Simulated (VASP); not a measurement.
# KVS3 (Pm-3m) in VASP: a series of runs

The runs below take KVS3 through single point, relaxation of cell and atoms, with PBEsol.

Program: VASP 6.6.1. These are calculated values, not measurements. Logs are shortened: lines on timing, memory, paths and dates and some standing lists are left out, and cuts for length are marked.

## 1. The structure

Symmetry: Pm-3m, No. 221, cubic system. Conventional cell: a = 4.606 Å, b = 4.606 Å, c = 4.606 Å, α = 90.00°, β = 90.00°, γ = 90.00°. K (site symmetry m-3m) has 12 S at 3.26 Å as nearest neighbours. V (site symmetry m-3m) is surrounded by 6 S at 2.30 Å. S (site symmetry 4/mmm) has 2 V at 2.30 Å as nearest neighbours.

The cell was built by a generator and needn't be a form met in nature.

## 2. Single point, PBEsol

Contents of INCAR:

```
SYSTEM = KVS3
PREC = Accurate
ENCUT = 520
EDIFF = 1E-6
ISMEAR = -1
SIGMA = 0.02
LREAL = .False.
LASPH = .True.
NELM = 80
ALGO = Normal
ISIF = 2
LWAVE = .False.
LCHARG = .True.
GGA = PS
LELF = .True.
LVHAR = .True.
NBANDS = 28
```

Contents of KPOINTS:

```
Automatic mesh
0
Gamma
  4 4 4
  0 0 0
```

Contents of POSCAR:

```
KVS3
1.0
    4.6060526643      0.0000000000      0.0000000000
    0.0000000000      4.6060526643      0.0000000000
    0.0000000000      0.0000000000      4.6060526643
K V S
1 1 3
Direct
    0.0000000000      0.0000000000      0.0000000000
    0.5000000000      0.5000000000      0.5000000000
    0.5000000000      0.5000000000      0.0000000000
    0.5000000000      0.0000000000      0.5000000000
    0.0000000000      0.5000000000      0.5000000000
```

Potentials or basis: VASP PAW PBE potentials, release 64 (K_sv, V_sv, S).

Command:

```
$ cat potpaw_PBE.64/K_sv/POTCAR potpaw_PBE.64/V_sv/POTCAR potpaw_PBE.64/S/POTCAR > POTCAR
$ mpirun -np 1 vasp_std > vasp.out
```

OUTCAR:

```text
SYSTEM = KVS3
   PREC = Accurate
   ENCUT = 520
   EDIFF = 1E-6
   ISMEAR = -1
   LREAL = .False.
   LASPH = .True.
   NELM = 80
   ISIF = 2
   GGA = PS

 ion  position               nearest neighbor table
   1  0.000  0.000  0.000-   3 3.26   4 3.26   5 3.26   4 3.26   5 3.26   3 3.26   5 3.26   5 3.26
                             3 3.26   4 3.26   4 3.26   3 3.26
   2  0.500  0.500  0.500-   3 2.30   4 2.30   5 2.30   3 2.30   4 2.30   5 2.30
   3  0.500  0.500  0.000-   2 2.30   2 2.30   1 3.26   1 3.26   1 3.26   1 3.26
   4  0.500  0.000  0.500-   2 2.30   2 2.30   1 3.26   1 3.26   1 3.26   1 3.26
   5  0.000  0.500  0.500-   2 2.30   2 2.30   1 3.26   1 3.26   1 3.26   1 3.26

  LATTYP: Found a simple cubic cell.
 ALAT       =     4.6060526643

  Lattice vectors:

 A1 = (   4.6060526643,   0.0000000000,   0.0000000000)
 A2 = (   0.0000000000,   4.6060526643,   0.0000000000)
 A3 = (   0.0000000000,   0.0000000000,   4.6060526643)

Analysis of symmetry for initial positions (statically):
=====================================================================
 Subroutine PRICEL returns:
 Original cell was already a primitive cell.

 Routine SETGRP: Setting up the symmetry group for a
 simple cubic supercell.

 Subroutine GETGRP returns: Found 48 space group operations
 (whereof 48 operations were pure point group operations)
 out of a pool of 48 trial point group operations.

The static configuration has the point symmetry O_h .

Analysis of symmetry for dynamics (positions and initial velocities):
=====================================================================
 Subroutine PRICEL returns:
 Original cell was already a primitive cell.

 Routine SETGRP: Setting up the symmetry group for a
 simple cubic supercell.

 Subroutine GETGRP returns: Found 48 space group operations
 (whereof 48 operations were pure point group operations)
 out of a pool of 48 trial point group operations.

The dynamic configuration has the point symmetry O_h .

 Subroutine INISYM returns: Found 48 space group operations
 (whereof 48 operations are pure point group operations),
 and found     1 'primitive' translations

----------------------------------------------------------------------------------------

                                     Primitive cell

  volume of cell :      97.7207

  direct lattice vectors                    reciprocal lattice vectors
     4.606052664  0.000000000  0.000000000     0.217105637  0.000000000  0.000000000
     0.000000000  4.606052664  0.000000000     0.000000000  0.217105637  0.000000000
     0.000000000  0.000000000  4.606052664     0.000000000  0.000000000  0.217105637

  length of vectors
     4.606052664  4.606052664  4.606052664     0.217105637  0.217105637  0.217105637

  position of ions in fractional coordinates (direct lattice)
     0.000000000  0.000000000  0.000000000
     0.500000000  0.500000000  0.500000000
     0.500000000  0.500000000  0.000000000
     0.500000000  0.000000000  0.500000000
     0.000000000  0.500000000  0.500000000

  ion indices of the primitive-cell ions
   primitive index   ion index
                 1           1
                 2           2
                 3           3
                 4           4
                 5           5

----------------------------------------------------------------------------------------

 KPOINTS: Automatic mesh

Automatic generation of k-mesh.
 Grid dimensions read from file:
 generate k-points for:    4    4    4

 Generating k-lattice:

  Cartesian coordinates                     Fractional coordinates (reciprocal lattice)
     0.054276409  0.000000000  0.000000000     0.250000000  0.000000000  0.000000000
     0.000000000  0.054276409  0.000000000     0.000000000  0.250000000  0.000000000
     0.000000000  0.000000000  0.054276409     0.000000000  0.000000000  0.250000000

  Length of vectors
     0.054276409  0.054276409  0.054276409

  Shift w.r.t. Gamma in fractional coordinates (k-lattice)
     0.000000000  0.000000000  0.000000000

 Subroutine IBZKPT returns following result:
 ===========================================

 Found     10 irreducible k-points:

 Following reciprocal coordinates:
            Coordinates               Weight
  0.000000  0.000000  0.000000      1.000000
  0.250000  0.000000  0.000000      6.000000
  0.500000  0.000000  0.000000      3.000000
  0.250000  0.250000  0.000000     12.000000
  0.500000  0.250000  0.000000     12.000000
  0.500000  0.500000  0.000000      3.000000
  0.250000  0.250000  0.250000      8.000000
  0.500000  0.250000  0.250000     12.000000
  0.500000  0.500000  0.250000      6.000000
  0.500000  0.500000  0.500000      1.000000
   k-points           NKPTS =     10   k-points in BZ     NKDIM =     10   number of bands    NBANDS=     28
   number of dos      NEDOS =    301   number of ions     NIONS =      5
   total plane-waves  NPLWV =  46656
   dimension x,y,z NGX =    36 NGY =   36 NGZ =   36
   dimension x,y,z NGXF=    72 NGYF=   72 NGZF=   72
   ions per type =               1   1   3
   NGX,Y,Z   is equivalent  to a cutoff of  12.99, 12.99, 12.99 a.u.
   NGXF,Y,Z  is equivalent  to a cutoff of  25.99, 25.99, 25.99 a.u.
 SYSTEM =  KVS3
   PREC   = accura    normal or accurate (medium, high low for compatibility)
   ISTART =      0    job   : 0-new  1-cont  2-samecut
   ICHARG =      2    charge: 1-file 2-atom 10-const
   ISPIN  =      1    spin polarized calculation?
   LNONCOLLINEAR =      F non collinear calculations
   LSORBIT =      F    spin-orbit coupling
   LASPH  =      T    aspherical Exc in radial PAW
   ENCUT  =  520.0 eV  38.22 Ry    6.18 a.u.   8.56  8.56  8.56*2*pi/ulx,y,z
   NELM   =     80;   NELMIN=  2; NELMDL= -5     # of ELM steps
   EDIFF  = 0.1E-05   stopping-criterion for ELM
   LREAL  =      F    real-space projection
   EDIFFG = 0.1E-04   stopping-criterion for IOM
   NSW    =      0    number of steps for IOM
   IBRION =     -1    ionic relax: 0-MD 1-quasi-New 2-CG
   NFREE  =      0    steps in history (QN), initial steepest desc. (CG)
   ISIF   =      2    stress and relaxation
   ISYM   =      2    0-nonsym 1-usesym 2-fastsym
   POTIM  = 0.5000    time-step for ionic-motion
   TEBEG  =    0.0;   TEEND  =   0.0 temperature during run
   PSTRESS=    0.0 pullay stress
   NELECT =      40.0000    total number of electrons
   NUPDOWN=      -1.0000    fix difference up-down
   EMIN   =  10.00;   EMAX   =-10.00  energy-range for DOS
   EFERMI =   0.00;   METHOD = LEGACY
   ISMEAR =    -1;   SIGMA  =   0.02  broadening in eV -4-tet -1-fermi 0-gaus
   EFERMI_NEDOS =   21; number of points for ismear=-14 and -15
   IALGO  =     38    algorithm
   IMIX   =      4    mixing-type and parameters
     AMIX     =   0.40;   BMIX     =  1.00
     AMIX_MAG =   1.60;   BMIX_MAG =  1.00
  volume/ion in A,a.u.               =      19.54       131.89
  Fermi-wavevector in a.u.,A,eV,Ry     =   1.215531  2.297020 20.102810  1.477515
  Thomas-Fermi vector in A             =   2.350915
   LORBIT       =      0    0 simple, 1 ext, 2 COOP (PROOUT), +10 PAW based schemes
   GGA     = PS    functional components
   LHFCALC =     F    Hartree Fock is set to
   AEXX    =    0.0000 exact exchange contribution
   IVDW    =     0    specifies the selected vdW correction
   LEPSILON=     F    determine dielectric tensor
   LRPA    =     F    only Hartree local field effects (RPA)
 non-spin polarized calculation
  energy-cutoff  :      520.00
  volume of cell :       97.72
 maximum number of plane-waves:      2666
 NGX is ok and might be reduce to    36
   NGX = 17   NGY = 17   NGZ = 17

 number of electron      39.9999990 magnetization

 Free energy of the ion-electron system (eV)
  ---------------------------------------------------
  ext. energy  EPLUGINS =         0.00000000
  ---------------------------------------------------
  free energy    TOTEN  =       -27.83576581 eV

  energy without entropy =      -27.83576540  energy(sigma->0) =      -27.83576560

 E-fermi :   4.4316     XC(G=0): -10.1242

 val. band max:        4.1971276334   @ k =   0.0000   0.0000   0.0000
 cond. band min:       4.6923783201   @ k =   0.0000   0.0000   0.0000
 fundamental gap:      0.4952506867
 Fermi energy:         4.4316190918

 k-point     1 :       0.0000    0.0000    0.0000
  band No.  band energies     occupation
      1     -60.7395      2.00000
      2     -34.6839      2.00000
      3     -34.6839      2.00000
      4     -34.6839      2.00000
      5     -24.6267      2.00000
      6      -9.4022      2.00000
[... 20 lines left out ...]
     27       9.2612      0.00000
     28       9.2612      0.00000

 k-point     2 :       0.2500    0.0000    0.0000
  band No.  band energies     occupation
      1     -60.7394      2.00000
      2     -34.6858      2.00000
      3     -34.6839      2.00000
      4     -34.6839      2.00000
      5     -24.6251      2.00000
      6      -9.3383      2.00000
[... 20 lines left out ...]
     27       9.9161      0.00000
     28      10.3846      0.00000

 k-point     3 :       0.5000    0.0000    0.0000
  band No.  band energies     occupation
      1     -60.7394      2.00000
      2     -34.6878      2.00000
      3     -34.6838      2.00000
      4     -34.6838      2.00000
      5     -24.6235      2.00000
      6      -9.3134      2.00000
[... 20 lines left out ...]
     27      11.0406      0.00000
     28      11.0759      0.00000

 k-point     4 :       0.2500    0.2500    0.0000
  band No.  band energies     occupation
      1     -60.7394      2.00000
      2     -34.6858      2.00000
      3     -34.6858      2.00000
      4     -34.6838      2.00000
      5     -24.6236      2.00000
      6      -9.1909      2.00000
[... 144 lines left out ...]
     27      11.4984      0.00000
     28      11.9407      0.00000

 k-point     9 :       0.5000    0.5000    0.2500
  band No.  band energies     occupation
      1     -60.7393      2.00000
      2     -34.6876      2.00000
      3     -34.6876      2.00000
      4     -34.6857      2.00000
      5     -24.6194      2.00000
      6      -8.5164      2.00000
[... 20 lines left out ...]
     27      11.4898      0.00000
     28      11.5900      0.00000

 k-point    10 :       0.5000    0.5000    0.5000
  band No.  band energies     occupation
      1     -60.7392      2.00000
      2     -34.6876      2.00000
      3     -34.6876      2.00000
      4     -34.6876      2.00000
      5     -24.6181      2.00000
      6      -8.3211      2.00000
[... 20 lines left out ...]
     27      10.5971      0.00000
     28      10.5971      0.00000

------------------------ aborting loop because EDIFF is reached ----------------------------------------

  FORCE on cell =-STRESS in cart. coord.  units (eV):
  Direction    XX          YY          ZZ          XY          YZ          ZX
  --------------------------------------------------------------------------------------
  -------------------------------------------------------------------------------------
  Total        0.0327289      0.0327289      0.0327289      0.0000000      0.0000000     -0.0000000
  in kB        0.5366053      0.5366053      0.5366053      0.0000000      0.0000000     -0.0000000
  external PRESSURE =       0.5366053 kB  Pullay stress =       0.0000000 kB

 VOLUME and BASIS-vectors are now :
 -----------------------------------------------------------------------------
  energy-cutoff  :      520.00
  volume of cell :       97.72
      direct lattice vectors                 reciprocal lattice vectors
     4.606052664  0.000000000  0.000000000     0.217105637  0.000000000  0.000000000
     0.000000000  4.606052664  0.000000000     0.000000000  0.217105637  0.000000000
     0.000000000  0.000000000  4.606052664     0.000000000  0.000000000  0.217105637

 POSITION                                       TOTAL-FORCE (eV/Angst)
 -----------------------------------------------------------------------------------
      0.00000      0.00000      0.00000         0.000000      0.000000      0.000000
      2.30303      2.30303      2.30303         0.000000      0.000000      0.000000
      2.30303      2.30303      0.00000         0.000000      0.000000      0.000000
      2.30303      0.00000      2.30303         0.000000      0.000000      0.000000
      0.00000      2.30303      2.30303         0.000000      0.000000      0.000000
 -----------------------------------------------------------------------------------
    total drift:                                0.000000      0.000000      0.000000

  FREE ENERGIE OF THE ION-ELECTRON SYSTEM (eV)
  ---------------------------------------------------
  free  energy   TOTEN  =       -27.8357658141 eV

  energy  without entropy=      -27.8357653950  energy(sigma->0) =      -27.83576560
```

Run time: 15 s. Hardware: 1 thread of Intel Xeon 6975P-C (Granite Rapids), shared host; peak memory 0.21 GiB.

Results:

| Quantity | Value |
| --- | --- |
| Free energy | -27.8358 eV |
| Pressure | 0.1 GPa |
| Band gap on the k mesh | none (metal or under the smearing width) |

Levels at points of the mesh, in eV from the Fermi level:
```
           k point  band 18  band 19  band 20  band 21  band 22  band 23
(0.00, 0.00, 0.00)    -1.12    -1.12    -1.12    -0.23    -0.23    -0.23
(0.50, 0.00, 0.00)    -1.98    -1.08    -0.69    -0.69     0.31     1.00
(0.50, 0.50, 0.00)    -2.01    -2.01     0.31     0.82     0.93     0.93
(0.50, 0.50, 0.50)     0.39     0.39     0.39     0.96     0.96     0.96
```

Caveat: the PAW data sets were made with another functional, which shifts forces and pressure a little; the run has no spin polarisation.

[end of part 1 of 2]
